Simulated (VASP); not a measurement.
Calculation: PBEsol GGA, VASP's PBE PAW potentials (set 64) (plane waves; VASP 6.6.1).

Input for VASP

### POSCAR
```
CdCl2
1
    1.7384607992     1.0037013023     5.1530613233
   -1.7384607992     1.0037013023     5.1530613233
    0.0000000000    -2.0074013826     5.1530612642
Cd Cl
1 2
Direct
  0.0000000000   0.0000000000   0.0000000000
  0.7628735958   0.7628735958   0.7628735950
  0.2371264042   0.2371264042   0.2371264050
```

INCAR:
```
! general
SYSTEM =CdCl2
PREC   =Accurate
ENCUT  =480   ! plane-wave cut-off (eV)
LREAL  =F   ! projection in real space or not
LASPH  =T   ! aspherical one-centre terms

! electronic loop
EDIFF  =1E-7   ! SCF stop (eV)
NELM   =100
ALGO   =Normal
LMAXMIX=4

! smearing
ISMEAR =0   ! Gaussian
SIGMA  =0.05

! functional
GGA    =PS   ! PBEsol

! ions
IBRION =2
NSW    =40   ! most ionic steps
ISIF   =3
EDIFFG =-0.01   ! ionic stop
PSTRESS=200

! output
LWAVE  =F
LCHARG =F
```

KPOINTS:
```
Automatic mesh
0
Gamma
6 6 6
0 0 0
```

POTCAR, in this order: Cd Cl (PBE.64 set). Program: vasp_std.

What VASP printed:

### OSZICAR
```
       N       E                     dE             d eps       ncg     rms          rms(c)
DAV:   1     0.188622411768E+03    0.18862E+03   -0.13285E+04  1112   0.136E+03
DAV:   2     0.172463798980E+01   -0.18690E+03   -0.18194E+03  1298   0.326E+02
DAV:   3    -0.793052049251E+01   -0.96552E+01   -0.96395E+01  1299   0.793E+01
DAV:   4    -0.801423652545E+01   -0.83716E-01   -0.83698E-01  1460   0.757E+00
DAV:   5    -0.801516151696E+01   -0.92499E-03   -0.92496E-03  1343   0.758E-01    0.150E+01
DAV:   6    -0.755734827333E+01    0.45781E+00   -0.11063E+00  1403   0.172E+01    0.111E+01
DAV:   7    -0.754141610599E+01    0.15932E-01   -0.54578E-01  1248   0.636E+00    0.263E+00
DAV:   8    -0.753150402267E+01    0.99121E-02   -0.12326E-01  1202   0.504E+00    0.555E-01
DAV:   9    -0.753084814399E+01    0.65588E-03   -0.10701E-02  1210   0.161E+00    0.243E-01
DAV:  10    -0.753087400164E+01   -0.25858E-04   -0.72466E-04  1326   0.319E-01    0.102E-01
DAV:  11    -0.753088415498E+01   -0.10153E-04   -0.39656E-05  1353   0.549E-02    0.282E-02
DAV:  12    -0.753088631980E+01   -0.21648E-05   -0.13185E-05  1373   0.508E-02    0.833E-03
DAV:  13    -0.753088573071E+01    0.58909E-06   -0.19938E-06  1253   0.191E-02    0.252E-03
DAV:  14    -0.753088570758E+01    0.23132E-07   -0.19380E-07   884   0.527E-03
   1 F= -.79638836E+00 E0= -.79638836E+00  d E =-.796388E+00
```

File OUTCAR:
```
------------------------ aborting loop because EDIFF is reached ----------------------------------------
  FORCE on cell =-STRESS in cart. coord.  units (eV):
  Direction    XX          YY          ZZ          XY          YZ          ZX
  --------------------------------------------------------------------------------------
  Total        6.7253205      6.7253216      6.7178753      0.0000000      0.0000007      0.0000000
  in kB      199.7274660    199.7274997    199.5063605      0.0000000      0.0000197      0.0000000
  external PRESSURE =      -0.3462246 kB  Pullay stress =     200.0000000 kB
  volume of cell :       53.95
      direct lattice vectors                 reciprocal lattice vectors
     1.738460799  1.003701302  5.153061323     0.287610742  0.166052124  0.064686455
    -1.738460799  1.003701302  5.153061323    -0.287610742  0.166052124  0.064686455
     0.000000000 -2.007401383  5.153061264     0.000000000 -0.332104252  0.064686494
  FREE ENERGIE OF THE ION-ELECTRON SYSTEM (eV)
  ---------------------------------------------------
  free  energy   TOTEN  =        -7.5308857076 eV

  energy  without entropy=       -7.5308857076  energy(sigma->0) =       -7.53088571
  enthalpy is  TOTEN    =        -0.7963883585 eV   P V=        6.7344973491

 reached required accuracy - stopping structural energy minimisation
```
(Selected blocks of OUTCAR.)

The structure comes from a computed database's CdCl2 entry (R-3m); how it stands against other phases isn't given here. It was relaxed first under an external pressure of 20 GPa.
